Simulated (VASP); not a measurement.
# FeCl4 (space group Cmmm): computed properties

These are LDA (Ceperley-Alder, Perdew-Zunger), VASP's LDA PAW potentials (set 64) (plane waves; VASP) values and carry that method's errors.

```yaml
space_group: Cmmm (65)
cell: a = 6.870 Å, b = 8.720 Å, c = 3.289 Å, α = 90.00°, β = 90.00°, γ = 90.00°
volume_per_atom: 19.70 Å³/atom
band gap (over mesh and band path): none (metal, semimetal or under 0.01 eV)
cell_moment: 1.99 μB (per primitive cell, one FeCl4)
density: 3.33 g/cm³
```

```yaml
crystal:
  lattice:
    - [3.43479, -4.35977, 0.00000]
    - [3.43479, 4.35977, 0.00000]
    - [0.00000, 0.00000, 3.28905]
  atoms:
    - { symbol: Fe, position: [0.50000, 0.50000, 0.50000] }
    - { symbol: Cl, position: [0.74510, 0.25490, 0.50000] }
    - { symbol: Cl, position: [0.25490, 0.74510, 0.50000] }
    - { symbol: Cl, position: [0.28129, 0.28129, 0.00000] }
    - { symbol: Cl, position: [0.71871, 0.71871, 0.00000] }
```

The run has a spin-polarised start. Other spin orders were not tried in this run.

The structure comes from a computed database's FeCl4 entry (Cmmm); how it stands against other phases isn't given here. It was relaxed first, which changed the volume by -20 %. Symmetry was kept, so distortions that lower it aren't found.
